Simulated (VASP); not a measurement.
Output of a VASP run:

File OSZICAR:
```
       N       E                     dE             d eps       ncg     rms          rms(c)
DAV:   1     0.132179082097E+03    0.13218E+03   -0.94675E+03   256   0.105E+03
DAV:   2    -0.817805020681E+00   -0.13300E+03   -0.13240E+03   296   0.304E+02
DAV:   3    -0.106805322963E+02   -0.98627E+01   -0.98433E+01   480   0.651E+01
DAV:   4    -0.108671364827E+02   -0.18660E+00   -0.18658E+00   352   0.846E+00
DAV:   5    -0.108740592571E+02   -0.69228E-02   -0.69227E-02   432   0.113E+00    0.516E+00
DAV:   6    -0.948351537990E+01    0.13905E+01   -0.42558E+00   304   0.858E+00    0.454E+00
DAV:   7    -0.940336827614E+01    0.80147E-01   -0.11083E+00   312   0.379E+00    0.359E+00
DAV:   8    -0.942089157378E+01   -0.17523E-01   -0.23652E-01   296   0.207E+00    0.556E-01
DAV:   9    -0.941472635132E+01    0.61652E-02   -0.70584E-02   312   0.895E-01    0.518E-01
DAV:  10    -0.942006930034E+01   -0.53429E-02   -0.77034E-03   256   0.400E-01    0.788E-02
DAV:  11    -0.942031502861E+01   -0.24573E-03   -0.22510E-03   336   0.168E-01    0.381E-02
DAV:  12    -0.942059450376E+01   -0.27948E-03   -0.10299E-03   256   0.117E-01    0.558E-02
DAV:  13    -0.942058505867E+01    0.94451E-05   -0.78604E-05   344   0.300E-02    0.227E-02
DAV:  14    -0.942058308517E+01    0.19735E-05   -0.26507E-05   256   0.160E-02    0.272E-03
DAV:  15    -0.942058304799E+01    0.37183E-07   -0.63636E-07   248   0.452E-03
   1 F= -.94205830E+01 E0= -.94205830E+01  d E =-.210712E-11
```

File OUTCAR:
```
------------------------ aborting loop because EDIFF is reached ----------------------------------------
  FORCE on cell =-STRESS in cart. coord.  units (eV):
  Direction    XX          YY          ZZ          XY          YZ          ZX
  --------------------------------------------------------------------------------------
  Total        0.0024008      0.0024008      0.0024008      0.0000000      0.0000000      0.0000000
  in kB        0.0369358      0.0369358      0.0369358      0.0000000      0.0000000      0.0000000
  external PRESSURE =       0.0369358 kB  Pullay stress =       0.0000000 kB
  volume of cell :      104.14
      direct lattice vectors                 reciprocal lattice vectors
     0.000000000  3.734167919  3.734167919    -0.133898638  0.133898638  0.133898638
     3.734167919  0.000000000  3.734167919     0.133898638 -0.133898638  0.133898638
     3.734167919  3.734167919  0.000000000     0.133898638  0.133898638 -0.133898638
  FREE ENERGIE OF THE ION-ELECTRON SYSTEM (eV)
  ---------------------------------------------------
  free  energy   TOTEN  =        -9.4205830480 eV

  energy  without entropy=       -9.4205830480  energy(sigma->0) =       -9.42058305
```
(Selected blocks of OUTCAR.)

File POSCAR:
```
K2S
1
    0.0000000000     3.7341679195     3.7341679195
    3.7341679195     0.0000000000     3.7341679195
    3.7341679195     3.7341679195     0.0000000000
K S
2 1
Direct
  0.7500000000   0.7500000000   0.7500000000
  0.2500000000   0.2500000000   0.2500000000
  0.0000000000   0.0000000000   0.0000000000
```

Task: Reconstruct the remaining input files.

Result: This is not unique; one that fits is the input of the run itself, PBE GGA, plane waves, VASP's PBE PAW potentials (set 64).

### KPOINTS
```
Automatic mesh
0
Gamma
 4 4 4
```

**INCAR**
```
! general
SYSTEM = K2S
PREC   = Accurate
ENCUT  = 400
LREAL  = .False.
LASPH  = .True.

! electronic loop
EDIFF  = 1E-6
NELM   = 100
ALGO   = Normal

! smearing
ISMEAR = 0
SIGMA  = 0.05

! functional
GGA    = PE

! output
LWAVE  = .True.
LCHARG = .False.
```

POTCAR, in this order: K_sv S (PBE.64 set). Program: vasp_std.

The structure comes from a computed database's K2S entry (Fm-3m); how it stands against other phases isn't given here. It was relaxed first.
